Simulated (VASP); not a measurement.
Calculation: PBEsol GGA, VASP's PBE PAW potentials (set 64) (plane waves; VASP).

Input for VASP

**POSCAR**
```
Li
1
   -1.5761870632     1.5761870632     1.5761870632
    1.5761870632    -1.5761870632     1.5761870632
    1.5761870632     1.5761870632    -1.5761870632
Li
1
Direct
  0.0000000000   0.0000000000   0.0000000000
```

### INCAR
```
ALGO  =  Normal   ! blocked Davidson
NSW  =  40
LCHARG  =  .FALSE.
EDIFF  =  1E-6
GGA  =  PS
SYSTEM  =  Li
EDIFFG  =  -0.02
LWAVE  =  .FALSE.
ISIF  =  3
ISMEAR  =  1   ! Methfessel-Paxton
PREC  =  Accurate
SIGMA  =  0.1
NELM  =  100   ! most electronic steps
IBRION  =  2   ! conjugate gradients
PSTRESS  =  100
ENCUT  =  620
LREAL  =  .FALSE.
LASPH  =  .TRUE.   ! aspherical one-centre terms
```

File KPOINTS:
```
Automatic mesh
0
Gamma
16 16 16
0 0 0
```

POTCAR, in this order: Li_sv (PBE.64 set). Program: vasp_std.

Energy and stress use the plane-wave basis of the starting cell.

Task: What does the run give for the energy per atom (σ→0), volume per atom, band gap (on the k-mesh)?

Result: 
```json
{
  "energy per atom (σ→0)": "-1.809 eV/atom",
  "band gap (on the k-mesh)": "none (metal, semimetal or under 0.01 eV)",
  "volume_per_atom": "13.68 Å³/atom"
}
```

File OSZICAR:
```
...
       N       E                     dE             d eps       ncg     rms          rms(c)
DAV:   1    -0.180999755045E+01    0.86946E-02   -0.10391E-02  1890   0.106E+00    0.199E-01
DAV:   2    -0.180983539356E+01    0.16216E-03   -0.47436E-04  1695   0.243E-01    0.120E-01
DAV:   3    -0.180974047759E+01    0.94916E-04   -0.27615E-04  2295   0.124E-01    0.166E-02
DAV:   4    -0.180973754265E+01    0.29349E-05   -0.14524E-05  1565   0.439E-02    0.423E-03
DAV:   5    -0.180973933052E+01   -0.17879E-05   -0.17460E-06  1365   0.149E-02    0.182E-04
DAV:   6    -0.180973937629E+01   -0.45765E-07   -0.14342E-07   745   0.570E-03
   4 F= -.95564082E+00 E0= -.95538668E+00  d E =-.324051E-01
```

The compound is Li in the bcc structure. This run relaxes it under an external pressure of 10 GPa. F and E0 in the last line of OSZICAR include the pressure–volume term, while the energy per atom given above leaves it out. Symmetry was kept, so distortions that lower it aren't found.
